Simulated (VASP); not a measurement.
Method: PBE GGA, VASP's PBE PAW potentials (set 64) (plane waves; VASP).

A VASP calculation is set up with these files.

### KPOINTS
```
Automatic mesh
0
Gamma
4 4 4
0 0 0
```

**POSCAR**
```
BN
2.6226150
  0.0000000000   0.7071068380   0.7071068380
  0.7071068380   0.0000000000   0.7071068380
  0.7071068380   0.7071068380   0.0000000000
B N
1 1
Cartesian
  0.0000000000   0.0000000000   0.0000000000
  0.3535534190   0.3535534190   0.3535534190
```

### INCAR
```
SYSTEM = BN
PREC = Normal
ENCUT = 500
EDIFF = 1E-8
NELM = 1
ALGO = Exact
LREAL = .FALSE.
LASPH = .TRUE.
ISMEAR = 0
SIGMA = 0.01
GGA = PE
LWAVE = .TRUE.
LCHARG = .FALSE.
NBANDS = 332
LOPTICS = .TRUE.
```

POTCAR, in this order: B_GW N_GW_new (PBE.64 set). Program: vasp_std. Read from the step before: WAVECAR.

The resulting files:

### OSZICAR
```
       N       E                     dE             d eps       ncg     rms          rms(c)
DIA:   1    -0.173233244674E+02   -0.17323E+02    0.00000E+00     0   0.000E+00
   1 F= -.17323324E+02 E0= -.17323324E+02  d E =0.000000E+00
 imaginary and real dielectric function
```

**OUTCAR**
```


 plasma frequency squared (from intraband transitions) (eV^2)
  --------------------------------------------------------------------------------------
       0.000       0.000       0.000
       0.000       0.000       0.000
       0.000       0.000       0.000

 plasma frequency squared (from interband transitions, int dw w eps(2)(w)) (eV^2)
  --------------------------------------------------------------------------------------
     918.416       0.000      -0.000       0.000       0.000       0.000
      -0.000      -0.000     918.416       0.000      -0.000      -0.000
       0.000      -0.000      -0.000       0.000     918.416       0.000
```
(Selected blocks of OUTCAR.)

**OUTCAR**
```
 val. band max:        7.7221161588   @ k =   0.0000   0.0000   0.0000

 cond. band min:      12.0704161063   @ k =   0.5000   0.5000   0.0000



 k-point     1 :       0.0000    0.0000    0.0000
  band No.  band energies     occupation
      1     -11.6762      2.00000
      2       7.7216      2.00000
      3       7.7221      2.00000
      4       7.7221      2.00000
      5      16.1447      0.00000
      6      16.1448      0.00000
      7      16.1448      0.00000
      8      16.8416      0.00000
      9      31.0324      0.00000
     10      34.5379      0.00000
     11      34.5379      0.00000
     12      35.1272      0.00000
     13      35.1272      0.00000
     14      35.1272      0.00000
     15      41.7860      0.00000
     16      52.2172      0.00000
     17      52.2176      0.00000
     18      52.2176      0.00000
     19      72.2235      0.00000
     20      72.2235      0.00000
     21      72.2235      0.00000
     22      76.3350      0.00000
     23      76.3350      0.00000
     24      78.7716      0.00000
     25      78.7716      0.00000
     26      78.7717      0.00000
     27      82.5583      0.00000
     28      82.5586      0.00000
     29      82.5586      0.00000
     30      88.7615      0.00000
     31     101.4213      0.00000
     32     101.4213      0.00000
     33     101.4213      0.00000
     34     105.1905      0.00000
     35     105.1905      0.00000
     36     106.7767      0.00000
     37     106.7767      0.00000
     38     106.7767      0.00000
     39     108.9842      0.00000
     40     108.9842      0.00000
     41     111.0235      0.00000
     42     111.0235      0.00000
     43     111.0236      0.00000
     44     111.9748      0.00000
     45     111.9748      0.00000
     46     111.9749      0.00000
     47     112.1812      0.00000
     48     113.0977      0.00000
     49     113.0977      0.00000
     50     113.0977      0.00000
     51     120.0736      0.00000
     52     121.5658      0.00000
...
```

This step diagonalises the Hamiltonian once, starting from the orbitals of the step before, to get many empty bands. It runs no self-consistency loop of its own, so its total energy is only as good as those orbitals.

The compound is BN in the zinc blende structure. This cell is one point of a volume scan, at 1.08 of the reference volume. The k-mesh is coarse (spacing up to 0.73 per Å, 2π included), so the numbers may not be converged in it.
